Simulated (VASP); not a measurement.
A run of VASP 6.6.1 is set up as follows.

Contents of INCAR:

```
PREC = Accurate
ENCUT = 520
EDIFF = 1E-7
ISMEAR = -1
SIGMA = 0.05
LREAL = False
LASPH = True
NELM = 80
ALGO = Normal
ISIF = 2
LWAVE = False
LCHARG = False
GGA = PE
NBANDS = 26
```

The input KPOINTS:

```
Automatic mesh
0
Gamma
  6 6 9
```

File POSCAR:

```
HfPb2
1.0
    5.4821400000      0.0000000000      0.0000000000
   -2.7410700000      4.7476700000      0.0000000000
    0.0000000000      0.0000000000      3.0962600000
Hf Pb
1 2
Direct
   -0.0008640000     -0.0003090000      0.0066710000
    0.3280500000      0.6571560000      0.5089580000
    0.6629500000      0.3264820000      0.5116320000
```

Potentials or basis: VASP PAW PBE potentials, release 64 (Hf_pv, Pb_d).

Launch:

```sh
$ cat potpaw_PBE.64/Hf_pv/POTCAR potpaw_PBE.64/Pb_d/POTCAR > POTCAR
$ mpirun -np 1 vasp_std > vasp.out
```

Q: Estimate the pressure.

A: -0.1 GPa.

Q: Estimate the largest force.

A: 0.077 eV/Å.

Q: Estimate the band gap on the k mesh.

A: None (metal or under the smearing width).

Forces on the atoms (eV/Å):
```
Hf   0.002 -0.045  0.006
Pb   0.005  0.076 -0.006
Pb  -0.007 -0.031  0.000
```

Spin-orbit coupling is left out, which matters for the levels of Hf, Pb.

Timing: the PBE single point behind this (3 atoms in its input) needed 2.6 min of wall time on one MPI rank of Intel Xeon 6975P-C (Granite Rapids). The host was shared with other jobs, which can slow a run.
